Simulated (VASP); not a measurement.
# CrO2: structure and properties in VASP, part 5 of 12

What structure and properties does optB86b-vdW + U give CrO2, and how near are they to the measured ones? The start is a cell from a database of measured crystal structures.

VASP 6.6.1, plane waves and PAW; the level of theory is named at each step.

So far, gap on the k-mesh (eV): step 3 (magnetic order: antiferromagnetic within the cell) 0.326.

### Step 6. Magnetic order: antiferromagnetic, q = (1/2, 1/2, 0)

Level of this step: optB86b-vdW, DFT+U (Cr d 4 eV), spin-polarised from an antiferromagnetic start; plane waves and PAW (Cr_pv, O) (VASP).

Next, a pattern with opposite moments, which needs a doubled cell; q is given in the reciprocal vectors of the primitive cell.

INCAR

```
SYSTEM = CrO2
PREC = Accurate
ENCUT = 520
EDIFF = 1E-06
NELM = 100
ISMEAR = 0
SIGMA = 0.05
LREAL = .FALSE.
ALGO = Normal
GGA = MK
AGGAC = 0
LUSE_VDW = .TRUE.
PARAM1 = 0.1234
PARAM2 = 1
LASPH = .TRUE.
NBANDS = 66
ISPIN = 2
MAGMOM = 3 -3 3 -3 0 0 0 0 0 0 0 0
LDAU = .TRUE.
LDAUTYPE = 2
LDAUL = 2 -1
LDAUU = 4 0
LDAUJ = 0 0
LDAUPRINT = 1
LMAXMIX = 4
LORBIT = 11
LWAVE = .FALSE.
LCHARG = .FALSE.
KPAR = 8
ISIF = 2
```

POSCAR

```
CrO2
1.0
    8.8420000000      0.0000000000      0.0000000000
    4.4210000000      4.4210000000      0.0000000000
    0.0000000000      0.0000000000      2.9170000000
Cr O
4 8
Direct
    0.0000000000      0.0000000000      0.0000000000
    0.5000000000      0.0000000000      0.0000000000
    0.0000000000      0.5000000000      0.5000000000
    0.5000000000      0.5000000000      0.5000000000
    0.0000000000      0.3010000000      0.0000000000
    0.5000000000      0.3010000000      0.0000000000
    0.6990000000      0.8010000000      0.5000000000
    0.1990000000      0.8010000000      0.5000000000
    0.0000000000      0.6990000000      0.0000000000
    0.5000000000      0.6990000000      0.0000000000
    0.3010000000      0.1990000000      0.5000000000
    0.8010000000      0.1990000000      0.5000000000
```

KPOINTS

```
Automatic mesh
0
Gamma
5 5 8
0 0 0
```

PAW data sets: Cr_pv and O (PBE family, release 64).

Command:

```sh
$ mpirun -np 8 vasp_std
```

Output:

```text
[... set-up lines as in an earlier step ...]
 entering main loop
       N       E                     dE             d eps       ncg     rms          rms(c)
DAV:   1     0.136361495796E+04    0.13636E+04   -0.51007E+04 11880   0.165E+03
DAV:   2     0.600459640119E+02   -0.13036E+04   -0.11881E+04 12572   0.513E+02
DAV:   3    -0.878634791808E+02   -0.14791E+03   -0.14220E+03 12878   0.184E+02
DAV:   4    -0.925547807619E+02   -0.46913E+01   -0.46393E+01 13282   0.317E+01
DAV:   5    -0.926687877217E+02   -0.11401E+00   -0.11391E+00 16542   0.456E+00    0.595E+01
DAV:   6    -0.729417362214E+02    0.19727E+02   -0.17451E+02 14308   0.933E+01    0.468E+01
DAV:   7    -0.655056569619E+02    0.74361E+01   -0.55919E+01 12986   0.802E+01    0.263E+01
DAV:   8    -0.644507234651E+02    0.10549E+01   -0.85753E+00 12918   0.187E+01    0.141E+01
DAV:   9    -0.636505153998E+02    0.80021E+00   -0.22298E+00 14434   0.153E+01    0.708E+00
DAV:  10    -0.638065348651E+02   -0.15602E+00   -0.60232E-01 14424   0.598E+00    0.448E+00
DAV:  11    -0.638332865510E+02   -0.26752E-01   -0.18401E-01 14216   0.392E+00    0.245E+00
DAV:  12    -0.638492260910E+02   -0.15940E-01   -0.30606E-02 14048   0.150E+00    0.134E+00
DAV:  13    -0.638556196139E+02   -0.63935E-02   -0.56962E-03 14224   0.590E-01    0.492E-01
DAV:  14    -0.638575770857E+02   -0.19575E-02   -0.21661E-03 13356   0.516E-01    0.267E-01
DAV:  15    -0.638578012324E+02   -0.22415E-03   -0.73165E-04 13696   0.258E-01    0.149E-01
DAV:  16    -0.638581579512E+02   -0.35672E-03   -0.34037E-04 14300   0.126E-01    0.702E-02
DAV:  17    -0.638582472406E+02   -0.89289E-04   -0.10874E-04 14078   0.672E-02    0.372E-02
DAV:  18    -0.638582574851E+02   -0.10244E-04   -0.23483E-05 13822   0.420E-02    0.152E-02
DAV:  19    -0.638582601791E+02   -0.26940E-05   -0.95100E-06 11700   0.183E-02    0.108E-02
DAV:  20    -0.638582601664E+02    0.12675E-07   -0.70371E-07  6658   0.448E-03
   1 F= -.63858260E+02 E0= -.63858260E+02  d E =-.986747E-11  mag=     0.0000
```

Elapsed: 4.5 min, on 8 MPI ranks of Intel Xeon 6975P-C (Granite Rapids), shared host; peak memory 8.3 GiB; 28 min of CPU time.

Parts of OUTCAR (step 6):

```text
   k-points           NKPTS =     45   k-points in BZ     NKDIM =     45   number of bands    NBANDS=     66

   ENCUT  =  520.0 eV  38.22 Ry    6.18 a.u.  16.44 11.63  5.42*2*pi/ulx,y,z

   NELECT =      96.0000    total number of electrons

atom =   1  type =  1  l = 2

 onsite density matrix

spin component  1

  0.6156  0.0000  0.2562 -0.0000 -0.0000
  0.0000  0.6671  0.0000  0.2850  0.0000
  0.2562  0.0000  0.7668 -0.0000  0.0000
 -0.0000  0.2850 -0.0000  0.6671 -0.0000
 -0.0000  0.0000  0.0000 -0.0000  0.3597

spin component  2

  0.2520 -0.0000 -0.1146 -0.0000  0.0000
 -0.0000  0.2020 -0.0000 -0.1140  0.0000
 -0.1146 -0.0000  0.1354  0.0000  0.0000
 -0.0000 -0.1140  0.0000  0.2020  0.0000
  0.0000  0.0000  0.0000  0.0000  0.1196

 occupancies and eigenvectors

  o =  0.0651  v =  0.0000  0.0000  0.0000  0.0000  0.0000  0.5227  0.0000  0.8525  0.0000 -0.0000      0.0000  0.0000  0.0000  0.0000  0.0000  0.0000  0.0000  0.0000  0.0000  0.0000
  o =  0.0880  v =  0.0000  0.0000  0.0000  0.0000  0.0000 -0.0000  0.7071 -0.0000  0.7071  0.0000      0.0000  0.0000  0.0000  0.0000  0.0000  0.0000  0.0000  0.0000  0.0000  0.0000
  o =  0.1196  v =  0.0000  0.0000  0.0000  0.0000  0.0000  0.0000 -0.0000  0.0000 -0.0000  1.0000      0.0000  0.0000  0.0000  0.0000  0.0000  0.0000  0.0000  0.0000  0.0000  0.0000
  o =  0.3160  v =  0.0000  0.0000  0.0000  0.0000  0.0000 -0.0000  0.7071  0.0000 -0.7071 -0.0000      0.0000  0.0000  0.0000  0.0000  0.0000  0.0000  0.0000  0.0000  0.0000  0.0000
  o =  0.3223  v =  0.0000  0.0000  0.0000  0.0000  0.0000 -0.8525 -0.0000  0.5227  0.0000  0.0000      0.0000  0.0000  0.0000  0.0000  0.0000  0.0000  0.0000  0.0000  0.0000  0.0000
  o =  0.3597  v =  0.0000  0.0000 -0.0000 -0.0000  1.0000  0.0000  0.0000  0.0000  0.0000  0.0000      0.0000  0.0000  0.0000  0.0000  0.0000  0.0000  0.0000  0.0000  0.0000  0.0000
  o =  0.3821  v = -0.0000  0.7071 -0.0000 -0.7071 -0.0000  0.0000  0.0000  0.0000  0.0000  0.0000      0.0000  0.0000  0.0000  0.0000  0.0000  0.0000  0.0000  0.0000  0.0000  0.0000
  o =  0.4241  v =  0.8010  0.0000 -0.5987  0.0000 -0.0000  0.0000  0.0000  0.0000  0.0000  0.0000      0.0000  0.0000  0.0000  0.0000  0.0000  0.0000  0.0000  0.0000  0.0000  0.0000
  o =  0.9520  v =  0.0000  0.7071  0.0000  0.7071 -0.0000  0.0000  0.0000  0.0000  0.0000  0.0000      0.0000  0.0000  0.0000  0.0000  0.0000  0.0000  0.0000  0.0000  0.0000  0.0000
  o =  0.9583  v = -0.5987  0.0000 -0.8010  0.0000 -0.0000  0.0000  0.0000  0.0000  0.0000  0.0000      0.0000  0.0000  0.0000  0.0000  0.0000  0.0000  0.0000  0.0000  0.0000  0.0000

atom =   2  type =  1  l = 2

 onsite density matrix

spin component  1

  0.2520  0.0000 -0.1146 -0.0000 -0.0000
  0.0000  0.2020 -0.0000 -0.1140  0.0000
 -0.1146 -0.0000  0.1354  0.0000 -0.0000
 -0.0000 -0.1140  0.0000  0.2020  0.0000
 -0.0000  0.0000 -0.0000  0.0000  0.1196

spin component  2

  0.6156 -0.0000  0.2562  0.0000  0.0000
 -0.0000  0.6671  0.0000  0.2850 -0.0000
  0.2562  0.0000  0.7668 -0.0000  0.0000
  0.0000  0.2850 -0.0000  0.6671 -0.0000
  0.0000 -0.0000  0.0000 -0.0000  0.3597

 occupancies and eigenvectors

  o =  0.0651  v = -0.5227  0.0000 -0.8525  0.0000 -0.0000  0.0000  0.0000  0.0000  0.0000  0.0000      0.0000  0.0000  0.0000  0.0000  0.0000  0.0000  0.0000  0.0000  0.0000  0.0000
  o =  0.0880  v =  0.0000  0.7071  0.0000  0.7071  0.0000  0.0000  0.0000  0.0000  0.0000  0.0000      0.0000  0.0000  0.0000  0.0000  0.0000  0.0000  0.0000  0.0000  0.0000  0.0000
  o =  0.1196  v = -0.0000 -0.0000 -0.0000 -0.0000  1.0000  0.0000  0.0000  0.0000  0.0000  0.0000      0.0000  0.0000  0.0000  0.0000  0.0000  0.0000  0.0000  0.0000  0.0000  0.0000
  o =  0.3160  v = -0.0000 -0.7071  0.0000  0.7071 -0.0000  0.0000  0.0000  0.0000  0.0000  0.0000      0.0000  0.0000  0.0000  0.0000  0.0000  0.0000  0.0000  0.0000  0.0000  0.0000
[...]
o =  0.3119  v = -0.0000 -0.7071 -0.0000 -0.7071 -0.0000  0.0000  0.0000  0.0000  0.0000  0.0000      0.0000  0.0000  0.0000  0.0000  0.0000  0.0000  0.0000  0.0000  0.0000  0.0000
  o =  0.3380  v = -0.8477  0.0000 -0.5305  0.0000 -0.0000  0.0000  0.0000  0.0000  0.0000  0.0000      0.0000  0.0000  0.0000  0.0000  0.0000  0.0000  0.0000  0.0000  0.0000  0.0000
  o =  0.4004  v =  0.0000  0.0000  0.0000  0.0000  0.0000  0.0000 -0.7071 -0.0000 -0.7071  0.0000      0.0000  0.0000  0.0000  0.0000  0.0000  0.0000  0.0000  0.0000  0.0000  0.0000
  o =  0.4310  v =  0.0000  0.0000  0.0000  0.0000  0.0000 -0.8026  0.0000 -0.5965  0.0000  0.0000      0.0000  0.0000  0.0000  0.0000  0.0000  0.0000  0.0000  0.0000  0.0000  0.0000
  o =  0.9326  v =  0.0000  0.0000  0.0000  0.0000  0.0000  0.0000  0.7071 -0.0000 -0.7071 -0.0000      0.0000  0.0000  0.0000  0.0000  0.0000  0.0000  0.0000  0.0000  0.0000  0.0000
  o =  0.9556  v =  0.0000  0.0000  0.0000  0.0000  0.0000  0.5965  0.0000 -0.8026  0.0000  0.0000      0.0000  0.0000  0.0000  0.0000  0.0000  0.0000  0.0000  0.0000  0.0000  0.0000

 E-fermi :   5.1947

 spin component 1
 k-point     1 :       0.0000    0.0000    0.0000
  band No.  band energies     occupation
    ...
     44       3.5060      1.00000
     45       4.0299      1.00000
     46       4.4224      1.00000
     47       4.4352      1.00000
     48       4.9533      1.00000
     49       5.5465      0.00000
     50       6.6349      0.00000
     51       6.8777      0.00000
     52       7.3568      0.00000
     53       7.5720      0.00000
    ...

 k-point     2 :       0.2000    0.0000    0.0000
  band No.  band energies     occupation
    ...
     44       3.6937      1.00000
     45       4.0233      1.00000
     46       4.0832      1.00000
     47       4.2378      1.00000
     48       4.8671      1.00000
     49       5.7136      0.00000
     50       6.8561      0.00000
     51       7.0257      0.00000
     52       7.3942      0.00000
     53       7.8313      0.00000
    ...

Total vdW correction in eV:     17.1646042

  Total        2.9398239      2.9398239      7.2702438     -0.1898373      0.0000000      0.0000000
  in kB       41.3070746     41.3070746    102.1532302     -2.6673790      0.0000000      0.0000000
  external PRESSURE =      61.5891265 kB  Pullay stress =       0.0000000 kB

 POSITION                                       TOTAL-FORCE (eV/Angst)
 -----------------------------------------------------------------------------------
      0.00000      0.00000      0.00000         0.000000     -0.000000     -0.000000
      4.42100      0.00000      0.00000         0.000000     -0.000000     -0.000000
      2.21050      2.21050      1.45850         0.000000     -0.000000     -0.000000
      6.63150      2.21050      1.45850         0.000000     -0.000000     -0.000000
      1.33072      1.33072      0.00000        -0.107325     -0.107325     -0.000000
      5.75172      1.33072      0.00000        -0.107325     -0.107325      0.000000
      9.72178      3.54122      1.45850         0.324635     -0.324635     -0.000000
      5.30078      3.54122      1.45850         0.324635     -0.324635     -0.000000
      3.09028      3.09028      0.00000         0.107325      0.107325      0.000000
      7.51128      3.09028      0.00000         0.107325      0.107325      0.000000
      3.54122      0.87978      1.45850        -0.324635      0.324635     -0.000000
      7.96222      0.87978      1.45850        -0.324635      0.324635     -0.000000
 -----------------------------------------------------------------------------------
    total drift:                               -0.000000     -0.000000      0.000000

  FREE ENERGIE OF THE ION-ELECTRON SYSTEM (eV)
  ---------------------------------------------------
  free  energy   TOTEN  =       -63.8582601664 eV

  energy  without entropy=      -63.8582601664  energy(sigma->0) =      -63.85826017

Total vdW correction in eV:     17.1646765

 magnetization (x)
# of ion       s       p       d       tot
------------------------------------------
    1        0.013   0.024   2.162   2.199
    2       -0.013  -0.024  -2.162  -2.199
    3        0.015   0.025   2.034   2.075
    4       -0.015  -0.025  -2.034  -2.075
    5       -0.004  -0.096   0.000  -0.100
    6        0.004   0.096   0.000   0.100
    7        0.000  -0.026   0.000  -0.026
    8       -0.000   0.026   0.000   0.026
    9       -0.004  -0.096   0.000  -0.100
   10        0.004   0.096   0.000   0.100
   11        0.000  -0.026   0.000  -0.026
   12       -0.000   0.026   0.000   0.026
--------------------------------------------------
tot          0.000   0.000   0.000   0.000

[... 2 parts as in an earlier step ...]

[... 13 further parts left out ...]
```

At this level the cell is under a pressure of 6.2 GPa, so at these settings it is away from equilibrium.

This step gave:

* electronic steps: 20
* irreducible k points: 45
* free energy (TOTEN): -63.8583 eV
* Fermi energy: 5.195 eV
* pressure: 6.159 GPa
* valence top at k: 0.4, 0, 0.5
* conduction bottom at k: 0.4, 0, 0.375
* gap on the k-mesh: 0.4477 eV
* least direct gap on the k-mesh: 0.5932 eV

Spin moment in the PAW sphere by atom:

```
atom  spin moment in the PAW sphere (μB)
 Cr1                                2.20
 Cr2                               -2.20
 Cr3                                2.08
 Cr4                               -2.08
  O5                               -0.10
  O6                                0.10
  O7                               -0.03
  O8                                0.03
  O9                               -0.10
 O10                                0.10
 O11                               -0.03
 O12                                0.03
```

Force by atom:

| atom | x (eV/Å) | y (eV/Å) | z (eV/Å) | size |
| --- | --- | --- | --- | --- |
| Cr1 | 0.000 | 0.000 | 0.000 | 0.000 |
| Cr2 | 0.000 | 0.000 | 0.000 | 0.000 |
| Cr3 | 0.000 | 0.000 | 0.000 | 0.000 |
| Cr4 | 0.000 | 0.000 | 0.000 | 0.000 |
| O5 | -0.107 | -0.107 | 0.000 | 0.152 |
| O6 | -0.107 | -0.107 | 0.000 | 0.152 |
| O7 | 0.325 | -0.325 | 0.000 | 0.459 |
| O8 | 0.325 | -0.325 | 0.000 | 0.459 |
| O9 | 0.107 | 0.107 | 0.000 | 0.152 |
| O10 | 0.107 | 0.107 | 0.000 | 0.152 |
| O11 | -0.325 | 0.325 | 0.000 | 0.459 |
| O12 | -0.325 | 0.325 | 0.000 | 0.459 |

The energy lies +36.9 meV an atom from the first pattern. The run ends antiferromagnetic with a largest moment of 2.20 μB, and the mesh shows a gap of 0.45 eV.

### Step 7. The orders side by side

This step: collinear orders at optB86b-vdW, DFT+U (Cr d 4 eV); plane waves and PAW (VASP 6.6.1).

No new run; the numbers come from the runs before.

Patterns, by row:

```
                                 start  atoms  energy less that of the first (meV/atom)  largest site moment (μB)          end state
                         ferromagnetic      6                                         0                      2.37      ferromagnetic
     antiferromagnetic within the cell      6                                      54.2                      2.03  antiferromagnetic
    antiferromagnetic, q = (0, 0, 1/2)     12                                      40.3                      2.09  antiferromagnetic
antiferromagnetic, q = (1/2, 1/2, 1/2)     12                                      37.3                      2.11  antiferromagnetic
  antiferromagnetic, q = (1/2, 1/2, 0)     12                                      36.9                       2.2  antiferromagnetic
```

The session goes on in the lowest magnetic state found: ferromagnetic. The next one lies 36.9 meV an atom higher.

(Part 5 of 12 ends here.)

[Lines on the potential files, build, host, timing and source positions are cut from VASP's logs without a mark.]

[Logs are printed without paths, hosts, clocks, repeated set-up lines and the standing remarks that a program may print on its own settings, such as how far it seeks lower states.]

[Hosts, paths, dates, database ids (printed as entryN), source tags and the programs' standing remarks are cut or masked in the printed files.]

[A measured line is paired with the nearest computed mode of its activity, which favours agreement.]

[In band tables of VASP the shares of atoms and orbitals are scaled to a sum of 1 inside the atoms' spheres.]
